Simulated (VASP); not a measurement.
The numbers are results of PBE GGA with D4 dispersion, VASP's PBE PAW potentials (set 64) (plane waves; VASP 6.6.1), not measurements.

A VASP calculation is set up with these files.

POSCAR:
```
VN
2.9450810
  0.0000000000   0.7071067662   0.7071067662
  0.7071067662   0.0000000000   0.7071067662
  0.7071067662   0.7071067662   0.0000000000
V N
1 1
Cart
  0.0000000000   0.0000000000   0.0000000000
  0.7071067662   0.7071067662   0.7071067662
```

**KPOINTS**
```
Automatic mesh
0
Gamma
15 15 15
0 0 0
```

**INCAR**
```
SYSTEM = VN
PREC = Accurate
ENCUT = 520
EDIFF = 1E-7
NELM = 100
ALGO = Normal
LREAL = .FALSE.
LASPH = .TRUE.
ISMEAR = 1
SIGMA = 0.1
GGA = PE
IVDW = 13
LMAXMIX = 4
LWAVE = .FALSE.
LCHARG = .FALSE.
ISIF = 2
```

POTCAR, in this order: V_sv N (PBE.64 set). Program: vasp_std.

The run wrote:

### OUTCAR
```
 ion  position               nearest neighbor table
   1  0.000  0.000  0.000-   2 2.08   2 2.08   2 2.08   2 2.08   2 2.08   2 2.08
   2  0.500  0.500  0.500-   1 2.08   1 2.08   1 2.08   1 2.08   1 2.08   1 2.08
  LATTYP: Found a face centered cubic cell.
 ALAT       =     4.1649734044
 Subroutine PRICEL returns:
 Original cell was already a primitive cell.
 Subroutine GETGRP returns: Found 48 space group operations
The static configuration has the point symmetry O_h .
The dynamic configuration has the point symmetry O_h .
 Subroutine INISYM returns: Found 48 space group operations
 Subroutine IBZKPT returns following result:
 Found    120 irreducible k-points:

 Following reciprocal coordinates:
            Coordinates               Weight
  0.000000  0.000000  0.000000      1.000000
  0.066667  0.000000  0.000000      8.000000
  0.133333  0.000000  0.000000      8.000000
  0.200000  0.000000  0.000000      8.000000
  0.266667  0.000000  0.000000      8.000000
  0.333333  0.000000  0.000000      8.000000
  0.400000  0.000000  0.000000      8.000000
  0.466667  0.000000  0.000000      8.000000
  0.066667  0.066667  0.000000      6.000000
  0.133333  0.066667  0.000000     24.000000
  0.200000  0.066667  0.000000     24.000000
  0.266667  0.066667  0.000000     24.000000
  0.333333  0.066667  0.000000     24.000000
  0.400000  0.066667  0.000000     24.000000
  0.466667  0.066667  0.000000     24.000000
 -0.466667  0.066667  0.000000     24.000000
 -0.400000  0.066667  0.000000     24.000000
 -0.333333  0.066667  0.000000     24.000000
 -0.266667  0.066667  0.000000     24.000000
 -0.200000  0.066667  0.000000     24.000000
 -0.133333  0.066667  0.000000     24.000000
 -0.066667  0.066667  0.000000     12.000000
  0.133333  0.133333  0.000000      6.000000
  0.200000  0.133333  0.000000     24.000000
...
```

File OSZICAR:
```
       N       E                     dE             d eps       ncg     rms          rms(c)
DAV:   1     0.147086682462E+03    0.14709E+03   -0.10118E+04  3128   0.156E+03
DAV:   2    -0.166137685666E+02   -0.16370E+03   -0.15881E+03  3398   0.421E+02
DAV:   3    -0.245440694779E+02   -0.79303E+01   -0.78014E+01  3431   0.938E+01
DAV:   4    -0.246672996572E+02   -0.12323E+00   -0.12306E+00  3603   0.111E+01
DAV:   5    -0.246688772638E+02   -0.15776E-02   -0.15775E-02  3502   0.111E+00    0.282E+01
DAV:   6    -0.205814322484E+02    0.40874E+01   -0.34054E+01  3921   0.729E+01    0.104E+01
DAV:   7    -0.194510333256E+02    0.11304E+01   -0.96091E+00  3649   0.383E+01    0.913E+00
DAV:   8    -0.192969413733E+02    0.15409E+00   -0.82715E-01  3368   0.134E+01    0.132E+00
DAV:   9    -0.192853099408E+02    0.11631E-01   -0.38999E-02  3335   0.276E+00    0.403E-01
DAV:  10    -0.192836381376E+02    0.16718E-02   -0.48700E-03  4242   0.950E-01    0.336E-01
DAV:  11    -0.192832831380E+02    0.35500E-03   -0.32448E-03  3150   0.782E-01    0.179E-01
DAV:  12    -0.192832047737E+02    0.78364E-04   -0.21848E-04  3150   0.223E-01    0.629E-02
DAV:  13    -0.192831995392E+02    0.52346E-05   -0.54952E-05  3275   0.903E-02    0.892E-03
DAV:  14    -0.192831991069E+02    0.43225E-06   -0.24036E-06  3180   0.196E-02    0.243E-03
DAV:  15    -0.192831991091E+02   -0.21701E-08   -0.11157E-07  1798   0.428E-03
   1 F= -.19996470E+02 E0= -.19996028E+02  d E =-.132532E-02
```

### OUTCAR
```
------------------------ aborting loop because EDIFF is reached ----------------------------------------
  Edisp (eV):   -0.71327
  FORCE on cell =-STRESS in cart. coord.  units (eV):
  Direction    XX          YY          ZZ          XY          YZ          ZX
  --------------------------------------------------------------------------------------
  Total      -1.91790    -1.91790    -1.91790    -0.00000    -0.00000     0.00000
  in kB    -170.12152  -170.12152  -170.12152    -0.00000    -0.00000     0.00000
  external pressure =     -170.12 kB  Pullay stress =        0.00 kB
  volume of cell :       18.06
      direct lattice vectors                 reciprocal lattice vectors
     0.000000000  2.082486702  2.082486702    -0.240097572  0.240097572  0.240097572
     2.082486702  0.000000000  2.082486702     0.240097572 -0.240097572  0.240097572
     2.082486702  2.082486702  0.000000000     0.240097572  0.240097572 -0.240097572
  FREE ENERGIE OF THE ION-ELECTRON SYSTEM (eV)
  ---------------------------------------------------
  free  energy   TOTEN  =       -19.9964696106 eV

  energy  without entropy=      -19.9951442903  energy(sigma->0) =      -19.99602784
```
(Selected blocks of OUTCAR.)

The compound is VN in the rock salt structure, which distorts at low temperature. This cell is one point of a volume scan, at 1.06 of the reference volume. The run is not spin-polarised, so no magnetic state was tried. VASP warned that the highest band is occupied, so more bands are needed.
